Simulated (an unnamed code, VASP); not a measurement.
## Sb2N: VASP beside the unnamed code

Contents of INCAR:

```
SYSTEM = Sb2N
  ALGO = Normal
  EDIFF = 1E-7
  EDIFFG = -0.04
  ENCUT = 600
  GGA = PE
  IBRION = 2
  ISIF = 3
  ISMEAR = 0
  LASPH = .True.
  LCHARG = .False.
  LREAL = .False.
  LWAVE = .False.
  NELM = 100
  NSW = 90
  PREC = Accurate
  SIGMA = 0.1
```

The input KPOINTS:

```
k-points
0
Gamma
  4 4 6
  0 0 0
```

The input POSCAR:

```
Sb2N
1.0
    4.6716162200      0.0000000000      0.0000000000
    0.0000000000      4.6716162200      0.0000000000
    0.0000000000      0.0000000000      3.2517984800
Sb N
2 1
Direct
    0.5000000000      0.5000000000      0.5000000000
    0.0000000000      0.0000000000      0.0000000000
    0.0000000000      0.0000000000      0.5000000000
```

Input for the unnamed code:

```yaml
crystal:
  lattice:
    - [4.67161622, 0.0, 0.0]
    - [0.0, 4.67161622, 0.0]
    - [0.0, 0.0, 3.25179848]
  atoms:
    - { symbol: Sb, position: [0.5, 0.5, 0.5] }
    - { symbol: Sb, position: [0.0, 0.0, 0.0] }
    - { symbol: "N", position: [0.0, 0.0, 0.5] }
basis:
  ecutwfc: 420
kpoints:
  mp_grid: { grid: [4, 4, 6] }
hamiltonian:
  xc: pbe
scf:
  occupations: { method: gaussian, width: 0.1 }
  lower_state_search: "off"
output:
  forces: true
  stress: true
  eigenvalues: true
relax:
  adjacent_minimum: "off"
  f_tol: 0.04
  max_steps: 70
  cell: { stress_tol: 0.4 }
```

Alike in both runs: task relaxation of cell and atoms; functional PBE; k mesh 4 × 4 × 6; occupations gaussian, width 0.1 eV; no spin polarisation.

```csv
,VASP,unnamed code
version,VASP 6.6.1,unnamed code
potentials or method,"VASP PAW PBE potentials, release 64 (Sb, N)","scalar-relativistic, plane waves, PAW"
plane-wave cutoff (eV),600,420
valence electrons in the cell,15,35
```

```csv
,VASP,unnamed code,unnamed code less VASP
"gap on the k mesh at the Fermi level, each at its own relaxed structure (eV)",none,none,-
relaxed volume (Å³/atom),18.93,19.31,+0.375
relaxed cell length with the largest relative difference (Å),4.870,4.996,+0.1253
energy change over the relaxation (meV/atom),-2445,-2347,+98.4
```

A gap of «none» marks a metal or a gap that the smearing closes. The two sets of potentials don't hold the same shells in valence.

Caveats: the volume moved by over 15 % (VASP). The runs have no spin-orbit coupling, so splittings on Sb are missing.

Time and hardware:

- unnamed code: 40 s of wall time on 1 thread of an Arm Neoverse V2, started by `dft run input.yaml --threads 1 --pin off --max-ram 2048MiB --backend cpu --events-out ev --progress --plain --runs-dir out`.

Each run was timed once on a shared host, so it is rough. The unnamed code's time covers its whole relaxation, of 22 steps. The unnamed code was a development build.
